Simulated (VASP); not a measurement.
# HfHgO3 (Pm-3m) in VASP: a series of runs, part 2 of 2

VASP 6.6.1. The steps go on from the part before.

### 3 Single point, PBEsol

This run uses another cell than the first one, of 14.02 Å³/atom.

INCAR

```
PREC = Accurate
ENCUT = 600
EDIFF = 1E-6
ISMEAR = -1
SIGMA = 0.01
LREAL = False
LASPH = True
NELM = 120
ALGO = Normal
ISIF = 2
LWAVE = False
LCHARG = False
GGA = PS
NBANDS = 28
GGA_COMPAT = False
```

KPOINTS

```
regular mesh
0
Gamma
  4 4 4
```

POSCAR

```
HfHgO3
1.0
    4.1228257291      0.0000000000      0.0000000000
    0.0000000000      4.1228257291      0.0000000000
    0.0000000000      0.0000000000      4.1228257291
Hf Hg O
1 1 3
Direct
    0.0000000000      0.0000000000      0.0000000000
    0.5000000000      0.5000000000      0.5000000000
    0.5000000000      0.5000000000      0.0000000000
    0.0000000000      0.5000000000      0.5000000000
    0.5000000000      0.0000000000      0.5000000000
```

Potentials or basis: VASP PAW PBE potentials, release 64 (Hf_pv, Hg, O).

Run with:

```
$ cat potpaw_PBE.64/Hf_pv/POTCAR potpaw_PBE.64/Hg/POTCAR potpaw_PBE.64/O/POTCAR > POTCAR
$ mpirun -np 1 vasp_std > vasp.out
```

OUTCAR:

```text
PREC = Accurate
   ENCUT = 600
   EDIFF = 1E-6
   ISMEAR = -1
   LREAL = False
   LASPH = True
   NELM = 120
   ISIF = 2
   GGA = PS

 ion  position               nearest neighbor table
   1  0.000  0.000  0.000-   3 2.92   4 2.92   5 2.92   4 2.92   5 2.92   3 2.92   4 2.92   4 2.92
                             3 2.92   5 2.92   5 2.92   3 2.92   2 3.57   2 3.57   2 3.57   2 3.57
   2  0.500  0.500  0.500-   3 2.06   4 2.06   5 2.06   3 2.06   5 2.06   4 2.06   1 3.57   1 3.57
                             1 3.57   1 3.57   1 3.57   1 3.57   1 3.57   1 3.57
   3  0.500  0.500  0.000-   2 2.06   2 2.06   1 2.92   1 2.92   1 2.92   1 2.92
   4  0.000  0.500  0.500-   2 2.06   2 2.06   1 2.92   1 2.92   1 2.92   1 2.92
   5  0.500  0.000  0.500-   2 2.06   2 2.06   1 2.92   1 2.92   1 2.92   1 2.92

  LATTYP: Found a simple cubic cell.
 ALAT       =     4.1228257291

  Lattice vectors:

 A1 = (   4.1228257291,   0.0000000000,   0.0000000000)
 A2 = (   0.0000000000,   4.1228257291,   0.0000000000)
 A3 = (   0.0000000000,   0.0000000000,   4.1228257291)

Analysis of symmetry for initial positions (statically):
=====================================================================
 Subroutine PRICEL returns:
 Original cell was already a primitive cell.

 Routine SETGRP: Setting up the symmetry group for a
 simple cubic supercell.

 Subroutine GETGRP returns: Found 48 space group operations
 (whereof 48 operations were pure point group operations)
 out of a pool of 48 trial point group operations.

The static configuration has the point symmetry O_h .

Analysis of symmetry for dynamics (positions and initial velocities):
=====================================================================
 Subroutine PRICEL returns:
 Original cell was already a primitive cell.

 Routine SETGRP: Setting up the symmetry group for a
 simple cubic supercell.

[... 113 lines left out ...]
   IMIX   =      4    mixing-type and parameters
     AMIX     =   0.40;   BMIX     =  1.00
     AMIX_MAG =   1.60;   BMIX_MAG =  1.00
  volume/ion in A,a.u.               =      14.02        94.58
  Fermi-wavevector in a.u.,A,eV,Ry     =   1.358000  2.566248 25.091384  1.844165
  Thomas-Fermi vector in A             =   2.484871
   LORBIT       =      0    0 simple, 1 ext, 2 COOP (PROOUT), +10 PAW based schemes
   GGA     = PS    functional components
   LHFCALC =     F    Hartree Fock is set to
   AEXX    =    0.0000 exact exchange contribution
   IVDW    =     0    specifies the selected vdW correction
   LEPSILON=     F    determine dielectric tensor
   LRPA    =     F    only Hartree local field effects (RPA)
 non-spin polarized calculation
  energy-cutoff  :      600.00
  volume of cell :       70.08
 maximum number of plane-waves:      2360
 NGX is ok and might be reduce to    36
   NGX = 17   NGY = 17   NGZ = 17

 number of electron      39.9999990 magnetization

 Free energy of the ion-electron system (eV)
  ---------------------------------------------------
  ext. energy  EPLUGINS =         0.00000000
  ---------------------------------------------------
  free energy    TOTEN  =       -26.75540959 eV

  energy without entropy =      -26.75077899  energy(sigma->0) =      -26.75309429

 E-fermi :   4.5998     XC(G=0): -11.2929

 val. band max:        4.5908496111   @ k =   0.2500   0.2500   0.0000
 cond. band min:       4.6763741099   @ k =   0.2500   0.2500   0.2500
 fundamental gap:      0.0855244988
 Fermi energy:         4.5998078404

 k-point     1 :       0.0000    0.0000    0.0000
  band No.  band energies     occupation
      1     -29.3481      2.00000
      2     -29.3481      2.00000
      3     -29.3481      2.00000
      4     -15.3891      2.00000
      5     -14.3015      2.00000
      6     -14.3015      2.00000
[... 299 lines left out ...]
     27      11.8926      0.00000
     28      11.8926      0.00000

------------------------ aborting loop because EDIFF is reached ----------------------------------------

  FORCE on cell =-STRESS in cart. coord.  units (eV):
  Direction    XX          YY          ZZ          XY          YZ          ZX
  --------------------------------------------------------------------------------------
  -------------------------------------------------------------------------------------
  Total        0.8276785      0.8276785      0.8276785      0.0000000     -0.0000000      0.0000000
  in kB       18.9228840     18.9228840     18.9228840      0.0000000     -0.0000000      0.0000000
  external PRESSURE =      18.9228840 kB  Pullay stress =       0.0000000 kB

 VOLUME and BASIS-vectors are now :
 -----------------------------------------------------------------------------
  energy-cutoff  :      600.00
  volume of cell :       70.08
      direct lattice vectors                 reciprocal lattice vectors
     4.122825729  0.000000000  0.000000000     0.242552091  0.000000000  0.000000000
     0.000000000  4.122825729  0.000000000     0.000000000  0.242552091  0.000000000
     0.000000000  0.000000000  4.122825729     0.000000000  0.000000000  0.242552091

 POSITION                                       TOTAL-FORCE (eV/Angst)
 -----------------------------------------------------------------------------------
      0.00000      0.00000      0.00000         0.000000      0.000000      0.000000
      2.06141      2.06141      2.06141         0.000000      0.000000      0.000000
      2.06141      2.06141      0.00000         0.000000      0.000000      0.000000
      0.00000      2.06141      2.06141         0.000000      0.000000      0.000000
      2.06141      0.00000      2.06141         0.000000      0.000000      0.000000
 -----------------------------------------------------------------------------------
    total drift:                                0.000000      0.000000      0.000000

  FREE ENERGIE OF THE ION-ELECTRON SYSTEM (eV)
  ---------------------------------------------------
  free  energy   TOTEN  =       -26.7554095913 eV

  energy  without entropy=      -26.7507789902  energy(sigma->0) =      -26.75309429
```

OSZICAR:

```text
N       E                     dE             d eps       ncg     rms          rms(c)
DAV:   1     0.294845169816E+03    0.29485E+03   -0.23488E+04   560   0.157E+03
DAV:   2    -0.144318587745E+02   -0.30928E+03   -0.29226E+03   640   0.377E+02
DAV:   3    -0.356088859094E+02   -0.21177E+02   -0.20878E+02   640   0.934E+01
[... 15 lines left out ...]
DAV:  19    -0.267554352335E+02    0.42775E-03   -0.20447E-04   616   0.123E-01    0.207E-02
DAV:  20    -0.267554246208E+02    0.10613E-04   -0.94960E-06   588   0.239E-02    0.121E-01
DAV:  21    -0.267554130533E+02    0.11568E-04   -0.13171E-05   640   0.274E-02    0.528E-02
DAV:  22    -0.267554101993E+02    0.28540E-05   -0.23914E-06   384   0.130E-02    0.249E-02
DAV:  23    -0.267554095913E+02    0.60801E-06   -0.39453E-07   292   0.533E-03
   1 F= -.26755410E+02 E0= -.26753094E+02  d E =-.463060E-02
```

Wall time 82 s (1 thread of Intel Xeon 8259CL, shared host); peak memory 0.22 GiB.

Results:

- Free energy: -26.7554 eV
- Pressure: 1.9 GPa
- Band gap on the k mesh: zero (bands 20 and 21 overlap by 1.97 eV)

Caveat: the k points lie up to 0.38 Å⁻¹ apart, too coarse for converged energies and pressures of a metal; the PAW data sets were made with another functional, which shifts forces and pressure a little; spin-orbit coupling is left out, which moves the levels of the heavy elements.

### 4 Single point, PBEsol

This run uses another cell than the first one, of 14.02 Å³/atom.

INCAR

```
SYSTEM = HfHgO3
ALGO     = Normal         ! electronic algorithm
EDIFF    = 1E-6           ! SCF threshold, eV
ENCUT    = 600            ! plane-wave cutoff, eV
GGA      = PS             ! functional
GGA_COMPAT= .False.      
ISIF     = 2              ! what is computed and relaxed
ISMEAR   = -1             ! smearing method
LASPH    = .True.         ! aspherical terms in the spheres
LCHARG   = .False.        ! write CHGCAR
LREAL    = .False.        ! projectors in reciprocal space
LWAVE    = .False.        ! write WAVECAR
NBANDS   = 28             ! bands
NELM     = 120            ! most SCF steps
PREC     = Accurate       ! precision mode
SIGMA    = 0.01           ! smearing width, eV
```

KPOINTS

```
k-points
0
Gamma
  4 4 4
  0 0 0
```

POSCAR is that of step 3.

Run with:

```
$ cat potpaw_PBE.64/Hf_pv/POTCAR potpaw_PBE.64/Hg/POTCAR potpaw_PBE.64/O/POTCAR > POTCAR
$ mpirun -np 1 vasp_std > vasp.out
```

It took 88 s on 1 thread of Intel Xeon 8259CL, shared host; peak memory 0.22 GiB.

Results (log left out):

| Quantity | Value |
| --- | --- |
| Free energy | -26.7554 eV |
| Pressure | 1.9 GPa |
| Band gap on the k mesh | zero (bands 20 and 21 overlap by 1.97 eV) |

Levels at points of the mesh, in eV from the Fermi level:
```tsv
k point	band 18	band 19	band 20	band 21	band 22	band 23
(0.00, 0.00, 0.00)	-3.28	-3.28	-3.28	-1.62	-0.93	-0.93
(0.50, 0.00, 0.00)	-2.76	-2.76	-2.14	0.16	0.31	0.66
(0.50, 0.50, 0.00)	-3.18	-2.78	0.36	0.63	1.36	1.45
(0.50, 0.50, 0.50)	-2.59	-0.10	-0.10	-0.10	0.71	0.97
```

Caveat: the k points lie up to 0.38 Å⁻¹ apart, too coarse for converged energies and pressures of a metal; the PAW data sets were made with another functional, which shifts forces and pressure a little; spin-orbit coupling is left out, which moves the levels of the heavy elements.

### 5 Single point, PBEsol

This run uses another cell than the first one, of 14.16 Å³/atom.

INCAR

```
  PREC = Accurate
  ENCUT = 600
  EDIFF = 1E-6
  ISMEAR = -1
  SIGMA = 0.01
  LREAL = False
  LASPH = True
  NELM = 120
  ALGO = Normal
  ISIF = 2
  LWAVE = False
  LCHARG = False
  GGA = PS
  NBANDS = 28
  GGA_COMPAT = False
```

KPOINTS

```
regular mesh
0
Gamma
  4 4 4
```

Edit POSCAR of step 4 so:

```diff
@@ -2,5 +2,5 @@
 1.0
-    4.1228257291      0.0000000000      0.0000000000
-    0.0000000000      4.1228257291      0.0000000000
-    0.0000000000      0.0000000000      4.1228257291
+    4.1365229251      0.0000000000      0.0000000000
+    0.0000000000      4.1365229251      0.0000000000
+    0.0000000000      0.0000000000      4.1365229251
 Hf Hg O
```

Potentials or basis: VASP PAW PBE potentials, release 64 (Hf_pv, Hg, O).

Run with:

```
$ cat potpaw_PBE.64/Hf_pv/POTCAR potpaw_PBE.64/Hg/POTCAR potpaw_PBE.64/O/POTCAR > POTCAR
$ mpirun -np 1 vasp_std > vasp.out
```

OUTCAR:

```text
PREC = Accurate
   ENCUT = 600
   EDIFF = 1E-6
   ISMEAR = -1
   LREAL = False
   LASPH = True
   NELM = 120
   ISIF = 2
   GGA = PS

 ion  position               nearest neighbor table
   1  0.000  0.000  0.000-   2 3.58   2 3.58   2 3.58   2 3.58   2 3.58   2 3.58   2 3.58   2 3.58

   2  0.500  0.500  0.500-   3 2.07   4 2.07   5 2.07   3 2.07   5 2.07   4 2.07   1 3.58   1 3.58
                             1 3.58   1 3.58   1 3.58   1 3.58   1 3.58   1 3.58
   3  0.500  0.500  0.000-   2 2.07   2 2.07
   4  0.000  0.500  0.500-   2 2.07   2 2.07
   5  0.500  0.000  0.500-   2 2.07   2 2.07

  LATTYP: Found a simple cubic cell.
 ALAT       =     4.1365229251

  Lattice vectors:

 A1 = (   4.1365229251,   0.0000000000,   0.0000000000)
 A2 = (   0.0000000000,   4.1365229251,   0.0000000000)
 A3 = (   0.0000000000,   0.0000000000,   4.1365229251)

Analysis of symmetry for initial positions (statically):
=====================================================================
 Subroutine PRICEL returns:
 Original cell was already a primitive cell.

[... 160 lines left out ...]
 E-fermi :   4.4782     XC(G=0): -11.2421

 val. band max:        4.4709875733   @ k =   0.2500   0.2500   0.0000
 cond. band min:       4.5515273049   @ k =   0.2500   0.2500   0.2500
 fundamental gap:      0.0805397316
 Fermi energy:         4.4782241820

 k-point     1 :       0.0000    0.0000    0.0000
  band No.  band energies     occupation
      1     -29.4874      2.00000
      2     -29.4874      2.00000
      3     -29.4874      2.00000
      4     -15.3993      2.00000
      5     -14.3284      2.00000
      6     -14.3284      2.00000
[... 299 lines left out ...]
     27      11.7293      0.00000
     28      11.7293      0.00000

------------------------ aborting loop because EDIFF is reached ----------------------------------------

  FORCE on cell =-STRESS in cart. coord.  units (eV):
  Direction    XX          YY          ZZ          XY          YZ          ZX
  --------------------------------------------------------------------------------------
  -------------------------------------------------------------------------------------
  Total        0.1683681      0.1683681      0.1683681     -0.0000000     -0.0000000      0.0000000
  in kB        3.8112213      3.8112213      3.8112213     -0.0000000     -0.0000000      0.0000000
  external PRESSURE =       3.8112213 kB  Pullay stress =       0.0000000 kB

 VOLUME and BASIS-vectors are now :
 -----------------------------------------------------------------------------
  energy-cutoff  :      600.00
  volume of cell :       70.78
      direct lattice vectors                 reciprocal lattice vectors
     4.136522925  0.000000000  0.000000000     0.241748932  0.000000000  0.000000000
     0.000000000  4.136522925  0.000000000     0.000000000  0.241748932  0.000000000
     0.000000000  0.000000000  4.136522925     0.000000000  0.000000000  0.241748932

 POSITION                                       TOTAL-FORCE (eV/Angst)
 -----------------------------------------------------------------------------------
      0.00000      0.00000      0.00000         0.000000      0.000000      0.000000
      2.06826      2.06826      2.06826         0.000000      0.000000      0.000000
      2.06826      2.06826      0.00000         0.000000      0.000000      0.000000
      0.00000      2.06826      2.06826         0.000000      0.000000      0.000000
      2.06826      0.00000      2.06826         0.000000      0.000000      0.000000
 -----------------------------------------------------------------------------------
    total drift:                                0.000000      0.000000      0.000000

  FREE ENERGIE OF THE ION-ELECTRON SYSTEM (eV)
  ---------------------------------------------------
  free  energy   TOTEN  =       -26.7619635354 eV

  energy  without entropy=      -26.7572778407  energy(sigma->0) =      -26.75962069
```

stdout:

```text
POSCAR found type information on POSCAR HfHgO
 POSCAR found :  3 types and       5 ions
 scaLAPACK will be used
 -----------------------------------------------------------------------------
|                                                                             |
|                                                                             |
|     You enforced a specific xc type in the INCAR file but a different       |
|     I HOPE YOU KNOW WHAT YOU ARE DOING!                                     |
|                                                                             |
 -----------------------------------------------------------------------------

 LDA part: xc-table for (Slater+PW92), standard interpolation
 POSCAR, INCAR and KPOINTS ok, starting setup
 FFT: planning ... GRIDC
 FFT: planning ... GRID_SOFT
 FFT: planning ... GRID
 WAVECAR not read
 entering main loop
```

Run time: 84 s. Hardware: 1 thread of Intel Xeon 8259CL, shared host; peak memory 0.22 GiB.

Results:

```
Free energy            : -26.7620 eV
Pressure               : 0.4 GPa
Band gap on the k mesh : zero (bands 20 and 21 overlap by 1.97 eV)
```

Caveat: the k points lie up to 0.38 Å⁻¹ apart, too coarse for converged energies and pressures of a metal; the PAW data sets were made with another functional, which shifts forces and pressure a little; spin-orbit coupling is left out, which moves the levels of the heavy elements.

### 6 Overview

| cell | gap on the mesh (eV) | pressure (GPa) |
| --- | --- | --- |
| a = 4.109 Å, 5 atoms | none | 3.4 |
| a = 4.123 Å, 5 atoms | none | 1.9 |
| a = 4.137 Å, 5 atoms | none | 0.4 |

Alike in all rows: task single point; level PBEsol; potentials or basis VASP PAW PBE potentials, release 64 (Hf_pv, Hg, O); no spin polarisation; k mesh 4 × 4 × 4; cutoff (eV) 600; smearing fermi-dirac 0.01 eV.

Caveats: all runs use coarse meshes; the PAW data sets were made with another functional, which shifts forces and pressure a little; spin-orbit coupling is left out, which moves the levels of the heavy elements.

Total energies depend on the potentials used, so only differences within one code and one set of settings carry meaning.

The gap in the log of VASP goes by the Fermi energy; the results here count the filled bands.